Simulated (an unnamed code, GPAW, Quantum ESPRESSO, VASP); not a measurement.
**Code comparison for HgI₂ (Cmc2_1, 6 atoms in the cell)**

Self-consistent single point.

```xyz
6
Lattice="2.4666 -3.7021 0.0000 2.4666 3.7021 0.0000 0.0000 0.0000 13.9043" Properties=species:S:1:pos:R:3 pbc="T T T"
Hg     2.4666    -1.1588     0.0174
Hg     2.4666     1.1588     6.9695
I      2.4666    -0.7600     8.7750
I      2.4666     0.7600     1.8229
I      2.4666     3.0730     5.1577
I      2.4666    -3.0730    12.1098
```

Shared settings, as the unnamed code writes them: kpoints.mp_grid.grid = 4 4 1; scf.occupations.method = fixed. Potentials and cutoffs stand in the table.

| code | model | pressure (GPa) | largest force (eV/Å) | gap on the mesh (eV) | cutoff |
|---|---|---|---|---|---|
| Quantum ESPRESSO | LDA (PZ), GBRV 1.5 ultrasoft (LDA) pseudopotentials | -1.53 | 0.149 | 2.084 | 40 Ry |
| VASP | LDA (PZ), VASP's LDA PAW potentials (set 64) | -1.54 | 0.101 | 2.109 | 300 eV |
| unnamed code | LDA (PW92), PAW files made with PBE | -1.60 | 0.176 | 2.092 | 30.9 Ry |
| GPAW | LDA (Perdew-Wang 92), GPAW PAW datasets LDA (gpaw-data 1.0.1) | -1.32 | 0.089 | 2.155 | 550 eV |

Size of the force on each atom (eV/Å): Sizes of forces hide their directions.

```csv
code,Hg1,Hg2,I3,I4,I5,I6
Quantum ESPRESSO,0.004,0.004,0.142,0.142,0.149,0.149
VASP,0.004,0.004,0.101,0.101,0.100,0.100
unnamed code,0.004,0.004,0.169,0.169,0.176,0.176
GPAW,0.002,0.002,0.089,0.089,0.085,0.085
```

Gaps are read on the mesh.

On the unnamed code's run: spin-orbit coupling is off.

The spread over the programs that give each value: pressure within 0.28 GPa; largest force within 0.087 eV/Å; gap on the mesh within 0.071 eV.

The unnamed code's pressure is given at a fixed set of plane waves, as the other plane-wave codes print theirs. The same LDA comes in different parametrisations, which differ slightly.

VASP's run is marked for a possible Pulay error in its stress at this cutoff; no cutoff test was made.

VASP ran the fixed occupations as a Gaussian smearing of 0.01 eV.

The starting cell comes from a database of computed structures (which also holds hypothetical and non-ambient phases and stackings), without a prior relaxation at this level. Its lattice was rescaled by a random factor within 2.5 % of one.

Left out of this page: CP2K, Elk and SIESTA (not drawn, or without a comparable value).

Keys are those of the unnamed code.
